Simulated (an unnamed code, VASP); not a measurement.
**Two plane-wave programs on LuTeCl**

```
Lu Te Cl
1.0
     3.87033    0.00000    0.00000
    -1.93516    3.42021    0.00000
     0.00000    0.00000   32.00000
Lu Te Cl
1 1 1
Cartesian
  0.0000 0.0000 15.9662
  0.0000 2.2801 17.7774
  0.0000 2.2801 14.2565
```

Change from the starting cell: strain along x -0.020, atoms relaxed.

Alike in both runs: task relaxation of the atoms; functional PBE; dispersion D3(BJ); k mesh 9 × 9 × 1; occupations gaussian, width 0.02 eV; no spin polarisation.

|  | VASP | unnamed code |
| --- | --- | --- |
| version | VASP 6.6.1 | unnamed code |
| potentials or method | VASP PAW PBE potentials, release 64 (Lu, Te, Cl) | scalar-relativistic, plane waves, PAW |
| plane-wave cutoff (eV) | 520 | 420 |
| valence electrons in the cell | 38 | 48 |

```csv
,VASP,unnamed code,unnamed code less VASP
"gap on the k mesh at the Fermi level, each at its own relaxed structure (eV)",0.79,0.81,+0.019
```

The two sets of potentials don't hold the same shells in valence. The unnamed code warned: «stress_scf_threshold_loose».

Caveats: spin-orbit coupling is left out, which moves the levels of the heavy elements.

Run times:

|  | VASP | unnamed code |
| --- | --- | --- |
| wall time | not given | 74 s |
| run on | 1 core | 2 threads |
| processor | Intel Xeon 6975P-C (Granite Rapids) | Arm Neoverse V1 |
| launch command | `mpirun -np 1 vasp_std > vasp.out` | `dft run input.yaml --threads 2 --pin off --max-ram 4096MiB --backend cpu --events-out ev --progress --plain --runs-dir out` |

Each run was timed once on a shared host, so it is rough. The unnamed code's time covers its whole relaxation, of 4 steps. The unnamed code was a development build.
